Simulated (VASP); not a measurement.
Method: PBE GGA, VASP's PBE PAW potentials (set 64) (plane waves; VASP).

Input for VASP

**KPOINTS**
```
Automatic mesh
0
Gamma
1 1 1
0 0 0
```

### POSCAR
```
Sr8Ti8FO23
1
    7.8928197810     0.0000000000     0.0000000000
    0.0000000000     7.8928197810     0.0000000000
    0.0000000000     0.0000000000     7.8928197810
Sr Ti O F
8 8 23 1
Direct
  0.0000000000   0.0000000000   0.0000000000
  0.0051660000  -0.0006400000   0.4951300000
  0.0000000000   0.5000000000   0.0000000000
  0.0028120000   0.4940080000   0.5010580000
  0.5000000000   0.0000000000   0.0000000000
  0.4951210000  -0.0054000000   0.5050490000
  0.5000000000   0.5000000000   0.0000000000
  0.5054450000   0.4987750000   0.5051690000
  0.2472820000   0.2493660000   0.2474940000
  0.2542850000   0.2461950000   0.7458370000
  0.2500000000   0.7500000000   0.2500000000
  0.2500000000   0.7500000000   0.7500000000
  0.7500000000   0.2500000000   0.2500000000
  0.7500000000   0.2500000000   0.7500000000
  0.7500000000   0.7500000000   0.2500000000
  0.7500000000   0.7500000000   0.7500000000
  0.2503370000   0.0015820000   0.2535370000
  0.0023800000   0.2561460000   0.2512880000
  0.2500000000   0.2500000000   0.0000000000
  0.2493500000   0.0021700000   0.7558450000
  0.0042600000   0.2501060000   0.7516620000
  0.2506250000   0.4960060000   0.2487090000
  0.0000000000   0.7500000000   0.2500000000
  0.2500000000   0.7500000000   0.0000000000
  0.2542900000   0.5057650000   0.7500810000
  0.0000000000   0.7500000000   0.7500000000
  0.2500000000   0.7500000000   0.5000000000
  0.7500000000   0.0000000000   0.2500000000
  0.5032120000   0.2495940000   0.2517050000
  0.7500000000   0.2500000000   0.0000000000
  0.7500000000   0.0000000000   0.7500000000
  0.4987440000   0.2520260000   0.7485120000
  0.7500000000   0.2500000000   0.5000000000
  0.7500000000   0.5000000000   0.2500000000
  0.5000000000   0.7500000000   0.2500000000
  0.7500000000   0.7500000000   0.0000000000
  0.7500000000   0.5000000000   0.7500000000
  0.5000000000   0.7500000000   0.7500000000
  0.7500000000   0.7500000000   0.5000000000
  0.2542810000   0.2493270000   0.5033520000
```

**INCAR**
```
SYSTEM = Sr8Ti8FO23
PREC = Normal
ENCUT = 400
EDIFF = 1E-5
NELM = 100
ALGO = Fast
LREAL = Auto
LASPH = .TRUE.
ISMEAR = 0
SIGMA = 0.05
GGA = PE
LMAXMIX = 4
LWAVE = .TRUE.
LCHARG = .FALSE.
NELMIN = 4
ISYM = 0
ISPIN = 2
NUPDOWN = 1
LORBIT = 10
IBRION = 2
ISIF = 2
NSW = 60
EDIFFG = -0.03
```

POTCAR, in this order: Sr_sv Ti O F (PBE.64 set). Program: vasp_gam. The INCAR's line for the spin-polarised start is left out here.

Output of the run:

File OSZICAR:
```
...
RMM:   6    -0.312656001797E+03   -0.67152E-05   -0.88398E-05   698   0.216E-02
  37 F= -.31265600E+03 E0= -.31265600E+03  d E =-.350199E-02  mag=     1.0000
       N       E                     dE             d eps       ncg     rms          rms(c)
DAV:   1    -0.312654205785E+03    0.17893E-02   -0.18838E+00   660   0.386E+00    0.335E-01
RMM:   2    -0.312657675097E+03   -0.34693E-02   -0.42377E-02   624   0.685E-01    0.336E-01
RMM:   3    -0.312658528879E+03   -0.85378E-03   -0.10098E-02   780   0.300E-01    0.186E-01
RMM:   4    -0.312658517220E+03    0.11660E-04   -0.21482E-03   905   0.130E-01    0.145E-01
RMM:   5    -0.312658470597E+03    0.46622E-04   -0.81160E-04   888   0.796E-02    0.426E-02
RMM:   6    -0.312658500570E+03   -0.29973E-04   -0.36101E-04   946   0.445E-02    0.259E-02
RMM:   7    -0.312658511169E+03   -0.10598E-04   -0.14776E-04   834   0.264E-02    0.170E-02
RMM:   8    -0.312658518173E+03   -0.70044E-05   -0.95863E-05   652   0.196E-02
  38 F= -.31265852E+03 E0= -.31265852E+03  d E =-.251638E-02  mag=     1.0000
       N       E                     dE             d eps       ncg     rms          rms(c)
DAV:   1    -0.312657341417E+03    0.11698E-02   -0.54945E-01   660   0.208E+00    0.181E-01
RMM:   2    -0.312658373621E+03   -0.10322E-02   -0.12524E-02   628   0.370E-01    0.184E-01
RMM:   3    -0.312658630011E+03   -0.25639E-03   -0.30255E-03   837   0.161E-01    0.105E-01
RMM:   4    -0.312658624593E+03    0.54190E-05   -0.63594E-04   909   0.709E-02    0.807E-02
RMM:   5    -0.312658612742E+03    0.11851E-04   -0.27828E-04   898   0.464E-02    0.240E-02
RMM:   6    -0.312658625028E+03   -0.12287E-04   -0.14257E-04   793   0.268E-02    0.137E-02
RMM:   7    -0.312658628644E+03   -0.36160E-05   -0.60060E-05   612   0.176E-02
  39 F= -.31265863E+03 E0= -.31265863E+03  d E =-.262685E-02  mag=     1.0000
       N       E                     dE             d eps       ncg     rms          rms(c)
DAV:   1    -0.312655529411E+03    0.30956E-02   -0.20200E+00   624   0.400E+00    0.330E-01
RMM:   2    -0.312659158283E+03   -0.36289E-02   -0.45102E-02   624   0.707E-01    0.343E-01
RMM:   3    -0.312660103739E+03   -0.94546E-03   -0.10774E-02   786   0.306E-01    0.192E-01
RMM:   4    -0.312660076915E+03    0.26824E-04   -0.21667E-03   940   0.133E-01    0.155E-01
RMM:   5    -0.312660012568E+03    0.64347E-04   -0.82941E-04   899   0.821E-02    0.494E-02
RMM:   6    -0.312660041426E+03   -0.28858E-04   -0.38667E-04   935   0.483E-02    0.305E-02
RMM:   7    -0.312660053376E+03   -0.11950E-04   -0.17341E-04   890   0.288E-02    0.199E-02
RMM:   8    -0.312660060939E+03   -0.75634E-05   -0.11458E-04   683   0.211E-02    0.968E-03
RMM:   9    -0.312660065744E+03   -0.48042E-05   -0.61046E-05   649   0.178E-02
  40 F= -.31266007E+03 E0= -.31266007E+03  d E =-.143710E-02  mag=     1.0000
       N       E                     dE             d eps       ncg     rms          rms(c)
DAV:   1    -0.312660087465E+03   -0.26526E-04   -0.14014E-03   726   0.994E-02    0.134E-02
RMM:   2    -0.312660090877E+03   -0.34116E-05   -0.43225E-05   560   0.205E-02    0.106E-02
RMM:   3    -0.312660091163E+03   -0.28622E-06   -0.81307E-06   384   0.963E-03    0.617E-03
RMM:   4    -0.312660091576E+03   -0.41315E-06   -0.78376E-06   383   0.664E-03
  41 F= -.31266009E+03 E0= -.31266009E+03  d E =-.146293E-02  mag=     1.0000
       N       E                     dE             d eps       ncg     rms          rms(c)
DAV:   1    -0.312660399391E+03   -0.30823E-03   -0.30629E-01   624   0.154E+00    0.142E-01
RMM:   2    -0.312660990609E+03   -0.59122E-03   -0.73560E-03   624   0.286E-01    0.174E-01
RMM:   3    -0.312661119306E+03   -0.12870E-03   -0.17121E-03   724   0.124E-01    0.967E-02
RMM:   4    -0.312661106407E+03    0.12899E-04   -0.36211E-04   822   0.542E-02    0.819E-02
RMM:   5    -0.312661089646E+03    0.16761E-04   -0.14407E-04   743   0.344E-02    0.286E-02
RMM:   6    -0.312661092895E+03   -0.32488E-05   -0.60702E-05   566   0.188E-02
  42 F= -.31266109E+03 E0= -.31266109E+03  d E =-.100132E-02  mag=     1.0000
       N       E                     dE             d eps       ncg     rms          rms(c)
DAV:   1    -0.312661008897E+03    0.80749E-04   -0.10130E-01   630   0.884E-01    0.866E-02
RMM:   2    -0.312661215619E+03   -0.20672E-03   -0.25367E-03   626   0.167E-01    0.102E-01
RMM:   3    -0.312661266220E+03   -0.50601E-04   -0.63329E-04   776   0.726E-02    0.578E-02
RMM:   4    -0.312661264107E+03    0.21130E-05   -0.13695E-04   730   0.321E-02    0.494E-02
RMM:   5    -0.312661259070E+03    0.50365E-05   -0.54015E-05   627   0.203E-02
  43 F= -.31266126E+03 E0= -.31266126E+03  d E =-.116749E-02  mag=     1.0000
       N       E                     dE             d eps       ncg     rms          rms(c)
DAV:   1    -0.312661088185E+03    0.17592E-03   -0.40122E-01   624   0.178E+00    0.153E-01
RMM:   2    -0.312661823697E+03   -0.73551E-03   -0.91290E-03   624   0.322E-01    0.180E-01
RMM:   3    -0.312662004577E+03   -0.18088E-03   -0.21171E-03   758   0.139E-01    0.101E-01
RMM:   4    -0.312661995199E+03    0.93779E-05   -0.45642E-04   867   0.605E-02    0.837E-02
RMM:   5    -0.312661980785E+03    0.14414E-04   -0.19748E-04   834   0.390E-02    0.285E-02
RMM:   6    -0.312661987980E+03   -0.71944E-05   -0.93921E-05   640   0.208E-02
  44 F= -.31266199E+03 E0= -.31266199E+03  d E =-.728910E-03  mag=     1.0000
       N       E                     dE             d eps       ncg     rms          rms(c)
DAV:   1    -0.312661910371E+03    0.70415E-04   -0.50535E-02   654   0.632E-01    0.606E-02
RMM:   2    -0.312662012332E+03   -0.10196E-03   -0.12439E-03   647   0.117E-01    0.675E-02
RMM:   3    -0.312662039797E+03   -0.27465E-04   -0.30724E-04   796   0.501E-02    0.387E-02
RMM:   4    -0.312662040021E+03   -0.22420E-06   -0.75861E-05   630   0.232E-02
  45 F= -.31266204E+03 E0= -.31266204E+03  d E =-.780951E-03  mag=     1.0000
       N       E                     dE             d eps       ncg     rms          rms(c)
DAV:   1    -0.312661520782E+03    0.51902E-03   -0.41496E-01   624   0.181E+00    0.163E-01
RMM:   2    -0.312662290535E+03   -0.76975E-03   -0.96790E-03   624   0.332E-01    0.189E-01
RMM:   3    -0.312662499675E+03   -0.20914E-03   -0.24401E-03   786   0.144E-01    0.108E-01
RMM:   4    -0.312662489051E+03    0.10624E-04   -0.49059E-04   887   0.615E-02    0.858E-02
RMM:   5    -0.312662477078E+03    0.11973E-04   -0.20356E-04   850   0.388E-02    0.296E-02
RMM:   6    -0.312662484466E+03   -0.73874E-05   -0.10123E-04   681   0.222E-02    0.189E-02
RMM:   7    -0.312662485598E+03   -0.11327E-05   -0.40348E-05   518   0.143E-02
  46 F= -.31266249E+03 E0= -.31266249E+03  d E =-.445577E-03  mag=     1.0000
       N       E                     dE             d eps       ncg     rms          rms(c)
DAV:   1    -0.312662487200E+03   -0.27347E-05   -0.10685E-03   699   0.920E-02    0.128E-02
RMM:   2    -0.312662492066E+03   -0.48654E-05   -0.53041E-05   575   0.198E-02    0.118E-02
RMM:   3    -0.312662492684E+03   -0.61815E-06   -0.11730E-05   369   0.983E-03    0.522E-03
RMM:   4    -0.312662493346E+03   -0.66192E-06   -0.85894E-06   360   0.730E-03
  47 F= -.31266249E+03 E0= -.31266249E+03  d E =-.453325E-03  mag=     1.0000
       N       E                     dE             d eps       ncg     rms          rms(c)
DAV:   1    -0.312662086217E+03    0.40647E-03   -0.35759E-01   624   0.168E+00    0.133E-01
RMM:   2    -0.312662768952E+03   -0.68273E-03   -0.80292E-03   624   0.299E-01    0.149E-01
RMM:   3    -0.312662943934E+03   -0.17498E-03   -0.19160E-03   754   0.129E-01    0.837E-02
RMM:   4    -0.312662949230E+03   -0.52964E-05   -0.42868E-04   867   0.569E-02    0.696E-02
RMM:   5    -0.312662939867E+03    0.93625E-05   -0.16463E-04   834   0.347E-02    0.255E-02
RMM:   6    -0.312662947019E+03   -0.71518E-05   -0.85864E-05   596   0.195E-02
  48 F= -.31266295E+03 E0= -.31266295E+03  d E =-.453673E-03  mag=     1.0000
```

### OUTCAR
```
------------------------ aborting loop because EDIFF is reached ----------------------------------------
  FORCE on cell =-STRESS in cart. coord.  units (eV):
  Direction    XX          YY          ZZ          XY          YZ          ZX
  --------------------------------------------------------------------------------------
  Total        0.2327521      9.2767186     -1.7401919      2.5252443      1.2623152      1.0149975
  in kB        0.7584164     30.2279299     -5.6703671      8.2284384      4.1132191      3.3073413
  external PRESSURE =       8.4386597 kB  Pullay stress =       0.0000000 kB
  volume of cell :      491.70
      direct lattice vectors                 reciprocal lattice vectors
     7.892819781  0.000000000  0.000000000     0.126697432  0.000000000  0.000000000
     0.000000000  7.892819781  0.000000000     0.000000000  0.126697432  0.000000000
     0.000000000  0.000000000  7.892819781     0.000000000  0.000000000  0.126697432
 POSITION                                       TOTAL-FORCE (eV/Angst)
 -----------------------------------------------------------------------------------
      7.77152      7.68651      7.88441         0.000946     -0.001137     -0.004770
      7.83250      7.73369      3.90428        -0.002094      0.004049      0.005998
      7.76608      3.91739      7.87723         0.004104      0.001840     -0.011008
      7.82479      3.89267      3.93262         0.003154     -0.005702      0.006987
      3.91281      7.68262      7.84394         0.001604     -0.001074     -0.001343
      3.88730      7.71074      3.89249        -0.003776      0.002095      0.003495
      3.94297      3.91671      7.82948        -0.003340     -0.001514     -0.002447
      3.93426      3.89890      3.91894        -0.007437     -0.004792      0.002771
      1.88311      1.86558      1.83787         0.017177      0.011699     -0.015599
      1.87035      1.86208      6.01391         0.023936     -0.001927      0.000081
      1.91585      5.75824      1.95173         0.011988      0.007392      0.001974
      1.91001      5.76582      5.88622         0.007404      0.019722     -0.005194
      5.80189      1.85292      1.89015        -0.009579     -0.003005     -0.000672
      5.79894      1.84714      5.83075         0.020860     -0.011127      0.013645
      5.85349      5.77406      1.94183         0.000976      0.000141      0.009853
      5.86061      5.78818      5.86514         0.006989      0.001666     -0.004851
      2.06726      0.07968      2.05076        -0.004641      0.003409     -0.010175
      0.08420      2.07680      2.08231        -0.009929      0.011977     -0.005604
      2.06847      2.07223      7.88894        -0.001065      0.005865      0.007147
      2.07535      0.08426      5.82069        -0.003980      0.012003      0.004368
      0.06836      2.11626      5.93876        -0.002703     -0.003077      0.007223
      2.09410      3.93781      2.07359         0.002031     -0.009411      0.006208
      0.01981      5.99781      1.94437        -0.003985     -0.009231     -0.000360
      1.97107      6.03467      7.87956        -0.000816     -0.011035      0.004821
      2.07336      3.94848      5.80401        -0.010867      0.009893     -0.011332
      0.01052      6.02399      5.93150        -0.005812      0.000245     -0.002923
      1.94766      6.04667      3.93376        -0.003352     -0.010415      0.001998
      6.03892      0.05188      2.03073        -0.000341     -0.006418     -0.013771
      3.97740      2.05244      2.10150         0.017619     -0.009052      0.000377
      6.01427      2.08709      0.05001        -0.005766      0.016141      0.019905
      5.99095      0.05177      6.06313        -0.010357     -0.009769      0.015804
      3.97483      2.11625      5.92916        -0.015251      0.013350     -0.008534
      6.04157      2.03654      4.00236        -0.001849     -0.013230     -0.018482
      6.01441      3.95518      2.08053        -0.002401     -0.006018      0.011731
      3.95734      6.02354      1.95931         0.007832      0.005243     -0.004303
      5.89702      5.98351      0.02812        -0.002195     -0.020025      0.003534
      5.99400      3.97050      6.00886        -0.006914      0.019801     -0.010035
      3.95465      6.01980      5.92413        -0.000595     -0.013285     -0.002140
      5.90837      6.03787      3.96363        -0.003460      0.010021     -0.001167
      2.06379      2.05882      3.96521        -0.004114     -0.005306      0.006790
 -----------------------------------------------------------------------------------
    total drift:                                0.026652      0.017956     -0.031237
  FREE ENERGIE OF THE ION-ELECTRON SYSTEM (eV)
  ---------------------------------------------------
  free  energy   TOTEN  =      -312.6629470192 eV

  energy  without entropy=     -312.6629470115  energy(sigma->0) =     -312.66294702

 total charge

# of ion       s       p       d       tot
------------------------------------------
    1        2.000   5.792   0.215   8.008
    2        1.998   5.790   0.201   7.990
    3        1.998   5.790   0.201   7.989
    4        1.998   5.791   0.196   7.985
    5        2.000   5.791   0.210   8.000
    6        1.999   5.792   0.209   8.000
    7        1.997   5.788   0.192   7.977
    8        1.998   5.792   0.196   7.985
    9        0.575   1.112   2.862   4.550
   10        0.574   1.131   2.844   4.549
   11        0.537   1.045   2.726   4.307
   12        0.538   1.048   2.731   4.318
   13        0.565   1.090   2.807   4.462
   14        0.568   1.099   2.819   4.486
   15        0.545   1.077   2.758   4.381
   16        0.546   1.076   2.758   4.380
   17        1.594   3.477   0.000   5.071
   18        1.593   3.472   0.000   5.065
   19        1.593   3.512   0.000   5.105
   20        1.594   3.477   0.000   5.071
   21        1.593   3.475   0.000   5.068
   22        1.591   3.494   0.000   5.085
   23        1.587   3.491   0.000   5.078
   24        1.586   3.481   0.000   5.066
   25        1.591   3.496   0.000   5.087
   26        1.586   3.490   0.000   5.077
   27        1.587   3.487   0.000   5.073
   28        1.592   3.486   0.000   5.078
   29        1.591   3.480   0.000   5.071
   30        1.591   3.476   0.000   5.067
   31        1.592   3.488   0.000   5.080
   32        1.591   3.486   0.000   5.077
   33        1.592   3.477   0.000   5.068
   34        1.591   3.496   0.000   5.088
   35        1.587   3.494   0.000   5.081
   36        1.586   3.500   0.000   5.085
   37        1.592   3.496   0.000   5.088
   38        1.586   3.493   0.000   5.080
   39        1.587   3.495   0.000   5.082
   40        1.772   4.413   0.000   6.185
--------------------------------------------------
tot         58.781 139.636  23.926 222.343

 magnetization (x)
...
```
(Selected blocks of OUTCAR.)

**CONTCAR**
```
Sr8Ti8FO23
   1.00000000000000
     7.8928197810000000    0.0000000000000000    0.0000000000000000
     0.0000000000000000    7.8928197810000000    0.0000000000000000
     0.0000000000000000    0.0000000000000000    7.8928197810000000
  Sr              Ti              O               F
     8     8    23     1
Direct
     0.9846318177105782    0.9738613679583014    0.9989340438967693
     0.9923577153750189    0.9798387656369792    0.4946627713112502
     0.9839427834064353    0.4963236603625251    0.9980243406151411
     0.9913812414743128    0.4931912721245109    0.4982531383761239
     0.4957425728991671    0.9733688301758473    0.9938064621131419
     0.4925107063338431    0.9769309097637789    0.4931684258626039
     0.4995636598239235    0.4962369322556419    0.9919755701405211
     0.4984612153870344    0.4939809478757417    0.4965194817229188
     0.2385848072376527    0.2363640109059635    0.2328532307459827
     0.2369684908445393    0.2359211476340646    0.7619474776284838
     0.2427331747406684    0.7295538534822374    0.2472789757318115
     0.2419933834971693    0.7305146695902778    0.7457695376665420
     0.7350850593683594    0.2347602465460684    0.2394771033867369
     0.7347110914155163    0.2340283459583773    0.7387408474984790
     0.7416217682535099    0.7315580083757538    0.2460251389644762
     0.7425248469129839    0.7333469946101835    0.7430983854278724
     0.2619160008766424    0.0100946709043418    0.2598257897881846
     0.0106673298002930    0.2631257533127124    0.2638235880562510
     0.2620692588005226    0.2625464911817267    0.9995079096585869
     0.2629414958339815    0.0106760797283985    0.7374665975039455
     0.0086606721931196    0.2681245527957762    0.7524252743672117
     0.2653174389369682    0.4989102747167492    0.2627180843378303
     0.0025095793176920    0.7599065798045773    0.2463470360049706
     0.2497299659767746    0.7645771671775085    0.9983194374048299
     0.2626899784937481    0.5002627844995571    0.7353531577661417
     0.0013334586358993    0.7632242220674413    0.7515055602138025
     0.2467631424395313    0.7660979025032495    0.4983972499134981
     0.7651153126875199    0.0065736459062643    0.2572883792467403
     0.5039261879253168    0.2600391630148295    0.2662547551942906
     0.7619928661888402    0.2644295419644971    0.0063364414694787
     0.7590375681021089    0.0065585616263667    0.7681824360133240
     0.5036005813168120    0.2681229907632960    0.7512093320276692
     0.7654517373007682    0.2580247621591031    0.5070886217407987
     0.7620099138282730    0.5011117204846826    0.2635982062738658
     0.5013851383995360    0.7631676744716356    0.2482400056027919
     0.7471378637919439    0.7580956437555468    0.0035632512514317
     0.7594244329921815    0.5030517153792720    0.7613072614442251
     0.5010438251765036    0.7626934514704017    0.7505719232069246
     0.7485754322171829    0.7649830230354102    0.5021814049517785
     0.2614764840871290    0.2608476640204123    0.5023813654725892
```

At this cut-off the stress carries a Pulay error, which pulls relaxed volumes low. The supercell is sampled at Γ alone, which is coarse: total energies, pressure and levels can be off, energies of defects by several tenths of an eV. The run has a spin-polarised start.

The cell is a neutral 2×2×2 supercell of cubic perovskite SrTiO3 with one O replaced by F (F_O2), relaxed at fixed cell. The Ti atoms end off-centre, shifted against the O atoms. Real SrTiO3 is paraelectric, and sampling at Γ alone in so small a cell can exaggerate such a polar distortion, so the relaxed positions aren't to be taken as those of the real defect.
